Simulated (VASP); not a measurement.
Method: optB86b-vdW, VASP's PBE PAW potentials (set 64) (plane waves; VASP).

VASP ran on this input.

**INCAR**
```
SYSTEM = TiN
PREC = Accurate
ENCUT = 520
EDIFF = 1E-6
NELM = 100
ALGO = Normal
LREAL = .FALSE.
LASPH = .TRUE.
ISMEAR = 1
SIGMA = 0.1
GGA = MK
PARAM1 = 0.1234
PARAM2 = 1.0
LUSE_VDW = .TRUE.
AGGAC = 0.0
LMAXMIX = 4
LWAVE = .FALSE.
LCHARG = .FALSE.
IBRION = 2
ISIF = 3
NSW = 60
EDIFFG = -0.01
```

File POSCAR:
```
TiN
1
    0.0000000000     2.1200000000     2.1200000000
    2.1200000000     0.0000000000     2.1200000000
    2.1200000000     2.1200000000     0.0000000000
Ti N
1 1
Direct
  0.0000000000   0.0000000000   0.0000000000
  0.5000000000   0.5000000000   0.5000000000
```

**KPOINTS**
```
Automatic mesh
0
G
 13 13 13
```

POTCAR, in this order: Ti_sv N (PBE.64 set). Program: vasp_std.

### Question
Predict the energy per atom (σ→0), volume per atom, band gap (on the k-mesh).

### Answer

- energy per atom (σ→0): -7.913 eV/atom
- band gap (on the k-mesh): none (metal, semimetal or under 0.01 eV)
- volume per atom: 9.46 Å³/atom

**OSZICAR**
```
...
DAV:   3    -0.158251293002E+02    0.25947E-02   -0.15479E-02  2392   0.114E+00    0.150E-01
DAV:   4    -0.158251614129E+02   -0.32113E-04   -0.45328E-03  2144   0.787E-01    0.943E-02
DAV:   5    -0.158254583201E+02   -0.29691E-03   -0.59267E-04  3052   0.244E-01    0.607E-02
DAV:   6    -0.158255300453E+02   -0.71725E-04   -0.77060E-05  2248   0.740E-02    0.595E-02
DAV:   7    -0.158256978490E+02   -0.16780E-03   -0.29575E-04  2984   0.148E-01    0.803E-03
DAV:   8    -0.158256994973E+02   -0.16483E-05   -0.39562E-05  2488   0.442E-02    0.728E-03
DAV:   9    -0.158257000387E+02   -0.54147E-06   -0.19212E-06  1812   0.125E-02
   3 F= -.15825700E+02 E0= -.15825464E+02  d E =-.912996E-03
```

The compound is TiN in the rock salt structure. This run relaxes it. Symmetry was kept, so distortions that lower it aren't found. The electron count is odd and the run is not spin-polarised, which forces a metal.
